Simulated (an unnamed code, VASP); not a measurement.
# Cross-check of H4C3 (C wire along [100], 9 atoms a period, H-terminated) between VASP and the unnamed code, part 3 of 3

One calculation is typed for both programs; each brings its own data sets. How far apart do they land? The cell is taken from a series of runs on this material, whose earlier steps may have relaxed, scaled, displaced or heated it; both programs get it as it stands.

VASP 6.6.1 and the unnamed code.

So far: unnamed code: single point, PBE; VASP: single point, PBE; Side by side; VASP: single point, LDA; the unnamed code: single point, LDA; Differences.

### Step 8. VASP: single point, PBEsol

Level of this step: PBEsol; plane waves and PAW (C, H) (VASP).

A single point takes one fixed geometry, so differences don't come from the geometry; what else differs is listed under the comparison.

Input file INCAR:

```
SYSTEM = H4C3
PREC = Accurate
ENCUT = 520
EDIFF = 1E-06
NELM = 120
ISMEAR = -1
SIGMA = 0.05
LREAL = .FALSE.
ALGO = Normal
GGA = PS
NBANDS = 45
LORBIT = 11
LWAVE = .FALSE.
LCHARG = .FALSE.
ISIF = 2
LASPH = .TRUE.
GGA_COMPAT = .FALSE.
EFERMI = MIDGAP
KPAR = 4
```

Input file POSCAR:

```
H4C3
1.0
   11.6630000000      0.0000000000      0.0000000000
    0.0000000000     11.6630000000      0.0000000000
    0.0000000000      0.0000000000      3.7408124038
C H
9 12
Direct
    0.5000113440      0.5000113440      0.0000000000
    0.4248299490      0.4248299490      0.2561220240
    0.5751927390      0.5751927390      0.2561220240
    0.3495187880      0.5000113440      0.5000000000
    0.5000113440      0.3495187880      0.5000000000
    0.5000113440      0.6505039000      0.5000000000
    0.6505039000      0.5000113440      0.5000000000
    0.4248299490      0.5751927390      0.7438779760
    0.5751927390      0.4248299490      0.7438779760
    0.3685431985      0.3685431985      0.0991857320
    0.6314794895      0.6314794895      0.0991857320
    0.2925446845      0.5553624725      0.3413227810
    0.4446602155      0.7074780035      0.3413227810
    0.5553624725      0.2925446845      0.3413227810
    0.7074780035      0.4446602155      0.3413227810
    0.2925446845      0.4446602155      0.6586772190
    0.4446602155      0.2925446845      0.6586772190
    0.5553624725      0.7074780035      0.6586772190
    0.7074780035      0.5553624725      0.6586772190
    0.3685431985      0.6314794895      0.9008142680
    0.6314794895      0.3685431985      0.9008142680
```

Input file KPOINTS:

```
Automatic mesh
0
Gamma
1 1 17
0 0 0
```

The projector-augmented-wave data sets are C and H (PBE family, release 64).

Command:

```console
mpirun -np 4 vasp_std
```

Numbers of over 12 decimals in the logs are rounded to 6 here.

Log:

```text
[banner, memory and clock lines left out]
running    4 mpi-ranks, on    1 nodes
[...]
[... a notice as in an earlier step ...]

 [... a notice as in an earlier step ...]

 LDA part: xc-table for (Slater+PW92), standard interpolation
 POSCAR, INCAR and KPOINTS ok, starting setup
[...]
entering main loop
       N       E                     dE             d eps       ncg     rms          rms(c)
DAV:   1     0.323404565822E+03    0.32340E+03   -0.16818E+04   810   0.797E+02
DAV:   2    -0.795931107254E+02   -0.40300E+03   -0.37266E+03  1202   0.192E+02
DAV:   3    -0.137878469088E+03   -0.58285E+02   -0.57790E+02  1108   0.767E+01
DAV:   4    -0.139711995648E+03   -0.18335E+01   -0.18281E+01  1124   0.169E+01
[...]
DAV:  19    -0.128774144276E+03   -0.41829E-04   -0.51352E-06   925   0.676E-03    0.147E-03
DAV:  20    -0.128774149152E+03   -0.48768E-05   -0.55157E-07   746   0.265E-03    0.463E-04
DAV:  21    -0.128774149536E+03   -0.38401E-06   -0.11270E-07   823   0.117E-03
   1 F= -.12877415E+03 E0= -.12877415E+03  d E =-.967599E-19
```

From OUTCAR (step 8):

```text
  Total       -0.7988382     -0.7988382     -1.6945339      0.0000000      0.0000000      0.0000000
  in kB       -2.5152603     -2.5152603     -5.3354906      0.0000000      0.0000000      0.0000000
  external PRESSURE =      -3.4553371 kB  Pullay stress =       0.0000000 kB

 POSITION                                       TOTAL-FORCE (eV/Angst)
 -----------------------------------------------------------------------------------
      5.83163      5.83163      0.00000         0.000000      0.000000      0.000000
      4.95479      4.95479      0.95810         0.202386      0.202386      0.120770
      6.70847      6.70847      0.95810        -0.202386     -0.202386      0.120770
      4.07644      5.83163      1.87041         0.369234      0.000000      0.000000
      5.83163      4.07644      1.87041         0.000000      0.369234      0.000000
      5.83163      7.58683      1.87041         0.000000     -0.369234      0.000000
      7.58683      5.83163      1.87041        -0.369234      0.000000      0.000000
      4.95479      6.70847      2.78271         0.202386     -0.202386     -0.120770
      6.70847      4.95479      2.78271        -0.202386      0.202386     -0.120770
      4.29832      4.29832      0.37104        -0.090002     -0.090002     -0.122775
      7.36495      7.36495      0.37104         0.090002      0.090002     -0.122775
      3.41195      6.47719      1.27682        -0.065818      0.097080     -0.098459
      5.18607      8.25132      1.27682        -0.097080      0.065818     -0.098459
      6.47719      3.41195      1.27682         0.097080     -0.065818     -0.098459
[...]
-----------------------------------------------------------------------------------
    total drift:                               -0.000000     -0.000000     -0.000000

  FREE ENERGIE OF THE ION-ELECTRON SYSTEM (eV)
  ---------------------------------------------------
  free  energy   TOTEN  =      -128.7741495364 eV

  energy  without entropy=     -128.7741495364  energy(sigma->0) =     -128.77414954

[... 2 parts as in an earlier step ...]

[... 1 further part left out ...]
[key lines of the parts left out:]
E-fermi :  -1.6809
```

### Step 9. The unnamed code: single point, PBEsol

The same cell, functional, mesh and smearing now go to the unnamed code, which takes its cutoff from its data sets.

The cell is taken from a series of runs on this material, whose earlier steps may have relaxed, scaled, displaced or heated it; both programs get it as it stands.

Input file input.yaml:

```yaml
crystal:
  lattice:
    - [11.663, 0.0, 0.0]
    - [0.0, 11.663, 0.0]
    - [0.0, 0.0, 3.7408124038]
  atoms:
    - { symbol: C, position: [0.500011344, 0.500011344, 0.0] }
    - { symbol: H, position: [0.368543198, 0.368543198, 0.099185732] }
    - { symbol: H, position: [0.631479489, 0.631479489, 0.099185732] }
    - { symbol: C, position: [0.424829949, 0.424829949, 0.256122024] }
    - { symbol: C, position: [0.575192739, 0.575192739, 0.256122024] }
    - { symbol: H, position: [0.292544684, 0.555362472, 0.341322781] }
    - { symbol: H, position: [0.444660215, 0.707478003, 0.341322781] }
    - { symbol: H, position: [0.555362472, 0.292544684, 0.341322781] }
    - { symbol: H, position: [0.707478003, 0.444660215, 0.341322781] }
    - { symbol: C, position: [0.349518788, 0.500011344, 0.5] }
    - { symbol: C, position: [0.500011344, 0.349518788, 0.5] }
    - { symbol: C, position: [0.500011344, 0.6505039, 0.5] }
    - { symbol: C, position: [0.6505039, 0.500011344, 0.5] }
    - { symbol: H, position: [0.292544684, 0.444660215, 0.658677219] }
    - { symbol: H, position: [0.444660215, 0.292544684, 0.658677219] }
    - { symbol: H, position: [0.555362472, 0.707478003, 0.658677219] }
    - { symbol: H, position: [0.707478003, 0.555362472, 0.658677219] }
    - { symbol: C, position: [0.424829949, 0.575192739, 0.743877976] }
    - { symbol: C, position: [0.575192739, 0.424829949, 0.743877976] }
    - { symbol: H, position: [0.368543198, 0.631479489, 0.900814268] }
    - { symbol: H, position: [0.631479489, 0.368543198, 0.900814268] }
kpoints:
  mp_grid: { grid: [1, 1, 17] }
  band_path: { path: ["Γ", Z], npoints: 50 }
scf:
  occupations: { method: fermi_dirac, width: 0.05 }
hamiltonian:
  xc: pbesol
```

Command:

```console
dft run input.yaml --threads 8 --pin off --max-ram 16384MiB --backend cpu --events-out ev --progress --plain --runs-dir out
```

Log:

```text
[...]
Crystal: 21 atoms, lattice volume = 508.846 Å³
Basis set: ecut = 420 eV, 10021 PW (Γ)
Bands: 45, of which v1, the nominal top of the filled ones, is band 24 counted from 1 (23 counted from 0)
Symmetry: 8 space group operations
[...]
k-points: 9 of 17
[...]
--- Band table (eV; the first three rows and the last of 9) ---
  k-point 0: bands = [... 20 lower, -5.5930, -4.5253, -3.4198, -3.4198, 0.8853, 1.9194, 1.9663, 1.9663, ... 17 higher]
  k-point 1: bands = [... 20 lower, -5.5868, -4.4974, -3.4701, -3.4701, 0.9282, 1.9590, 1.9978, 1.9978, ... 17 higher]
  k-point 2: bands = [... 20 lower, -5.5693, -4.4249, -3.6158, -3.6158, 1.0535, 2.0749, 2.0911, 2.0911, ... 17 higher]
  k-point 8: bands = [... 20 lower, -5.2386, -5.0431, -5.0431, -4.4523, 3.0494, 3.5457, 3.8200, 3.8592, ... 17 higher]
[key lines of the parts left out:]
SCF converged after 8 iterations
Free energy (F): -2410.396602 eV
Fermi energy:    -1.251917 eV
```

Wall time 10 s (8 threads of Intel Xeon Platinum 8259CL at 2.50GHz (Skylake/Cascade Lake), shared host); peak memory 1.6 GiB.

### Step 10. Comparison

What differs besides the data sets and the points named for the pairs above, as far as they apply: the unnamed code makes its cores anew for this functional, VASP keeps those of its PBE data sets. Total energies have different zeros and are not compared.

Compared:

```
              quantity  unnamed  VASP  difference
gap on the k mesh (eV)   4.305  4.307      -0.002
```

A gap on the mesh is an upper bound, since the band edges may lie between its points.

### Step 11. What came out

* difference in gap on the k mesh (single point, PBE): 3.4e-4 eV
* difference in gap on the k mesh (single point, LDA): -0.0023 eV
* difference in gap on the k mesh (single point, PBEsol): -0.0020 eV

In words: The difference in gap on the k mesh is -0.0023 eV (single point, LDA), within the 0.08 eV picked in this series as the mark of a large difference. VASP runs on this material, other cells and data sets included, that failed, so that no pair exists: single point, r2SCAN (timeout). 2 further pairs of this series are not shown here. How closely two codes agree says nothing of how well the functional describes the real material.

[Lines on the potential files, build, host, timing and source positions are cut from VASP's logs without a mark.]

[Logs are printed without paths, hosts, clocks, repeated set-up lines and the standing remarks that a program may print on its own settings, such as how far it seeks lower states.]

[Hosts, paths, dates, database ids (printed as entryN), source tags and the programs' standing remarks are cut or masked in the printed files.]

[VASP runs that did not converge can be left out without a line of their own.]
